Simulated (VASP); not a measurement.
All values below come from LDA (Ceperley-Alder, Perdew-Zunger), VASP's LDA PAW potentials (set 64) (plane waves; VASP 6.6.1).

VASP input:

**INCAR**
```
# general
SYSTEM  = In
PREC    = Accurate
ENCUT   = 520
LREAL   = .FALSE.
LASPH   = .TRUE.
ICHARG  = 11

# electronic loop
EDIFF   = 1E-7
NELM    = 100
ALGO    = Normal
LMAXMIX = 4

# smearing
ISMEAR  = 0
SIGMA   = 0.05

# output
LWAVE   = .FALSE.
LCHARG  = .FALSE.
LORBIT  = 11
```

POSCAR:
```
In
1
   -1.5962527557     1.5962527557     2.4103837092
    1.5962527557    -1.5962527557     2.4103837092
    1.5962527557     1.5962527557    -2.4103837092
In
1
Direct
  0.0000000000   0.0000000000   0.0000000000
```

KPOINTS:
```
k-points along high-symmetry lines
10
Line-mode
Reciprocal
  0.000000   0.000000   0.000000 ! GAMMA
 -0.000000   0.000000   0.500000 ! X

 -0.000000   0.000000   0.500000 ! X
  0.250000   0.250000   0.250000 ! P

  0.250000   0.250000   0.250000 ! P
  0.000000   0.500000  -0.000000 ! N

  0.000000   0.500000  -0.000000 ! N
  0.000000   0.000000   0.000000 ! GAMMA

  0.000000   0.000000   0.000000 ! GAMMA
  0.500000   0.500000  -0.500000 ! M

  0.500000   0.500000  -0.500000 ! M
  0.357770   0.642230  -0.357770 ! S

 -0.357770   0.357770   0.357770 ! S_0
  0.000000   0.000000   0.000000 ! GAMMA

 -0.000000   0.000000   0.500000 ! X
 -0.215539   0.215539   0.500000 ! R

  0.500000   0.500000  -0.215539 ! G
  0.500000   0.500000  -0.500000 ! M
```

POTCAR, in this order: In_d (LDA.64 set). Program: vasp_std. Read from the step before: CHGCAR.

Output

**OSZICAR**
```
       N       E                     dE             d eps       ncg     rms          rms(c)
DAV:   1     0.711418103706E+02    0.71142E+02   -0.66197E+03  1806   0.170E+03
DAV:   2     0.288190594533E+00   -0.70854E+02   -0.69557E+02  1822   0.282E+02
DAV:   3    -0.237308506831E+01   -0.26613E+01   -0.26492E+01  2126   0.652E+01
DAV:   4    -0.242678232596E+01   -0.53697E-01   -0.53685E-01  2364   0.919E+00
DAV:   5    -0.242894085414E+01   -0.21585E-02   -0.21584E-02  2236   0.148E+00
DAV:   6    -0.242907445281E+01   -0.13360E-03   -0.13360E-03  2526   0.279E-01
DAV:   7    -0.242907647084E+01   -0.20180E-05   -0.20193E-05  2258   0.298E-02
DAV:   8    -0.242907648875E+01   -0.17914E-07   -0.16806E-07  1786   0.354E-03
   1 F= -.24290765E+01 E0= -.24286349E+01  d E =-.883176E-03
```

OUTCAR:
```
 val. band max:        6.7793785332   @ k =   0.2500   0.2500   0.2500

 cond. band min:       6.8994852074   @ k =  -0.1676   0.1676   0.5000



 k-point     1 :       0.0000    0.0000    0.0000
  band No.  band energies     occupation
      1      -6.7402      2.00000
      2      -6.6301      2.00000
      3      -6.6301      2.00000
      4      -6.5184      2.00000
      5      -6.4068      2.00000
      6      -2.0546      2.00000
      7      18.9547      0.00000
      8      18.9547      0.00000
      9      19.1255      0.00000
     10      19.7556      0.00000

 k-point     2 :       0.0000    0.0000    0.0556
  band No.  band energies     occupation
      1      -6.7248      2.00000
      2      -6.6389      2.00000
      3      -6.6203      2.00000
      4      -6.5146      2.00000
      5      -6.4134      2.00000
      6      -1.9560      2.00000
      7      18.3097      0.00000
      8      18.4736      0.00000
      9      18.6029      0.00000
     10      19.3434      0.00000

 k-point     3 :       0.0000    0.0000    0.1111
  band No.  band energies     occupation
      1      -6.6801      2.00000
      2      -6.6640      2.00000
      3      -6.5917      2.00000
      4      -6.5085      2.00000
      5      -6.4290      2.00000
      6      -1.6587      2.00000
      7      17.0746      0.00000
      8      17.2482      0.00000
      9      17.7971      0.00000
     10      18.5711      0.00000

 k-point     4 :       0.0000    0.0000    0.1667
  band No.  band energies     occupation
      1      -6.7025      2.00000
      2      -6.6101      2.00000
      3      -6.5468      2.00000
      4      -6.5251      2.00000
      5      -6.4312      2.00000
      6      -1.1587      2.00000
      7      15.7897      0.00000
      8      15.9914      0.00000
      9      16.8243      0.00000
     10      17.8097      0.00000

 k-point     5 :       0.0000    0.0000    0.2222
  band No.  band energies     occupation
...
```

The density is held fixed in this step, so its total energy and stress have no physical meaning. Unless said otherwise, spin-orbit coupling is left out, though it shifts the bands of the heavy elements here.

The crystal is In in the bct structure, a metal: band 7 is filled at X and empty at GAMMA. The "val. band max" and "cond. band min" lines only give the filled and empty levels nearest the Fermi level among the k-points of this path, not the edges of a gap. It was relaxed first, which changed the volume by -6 %.
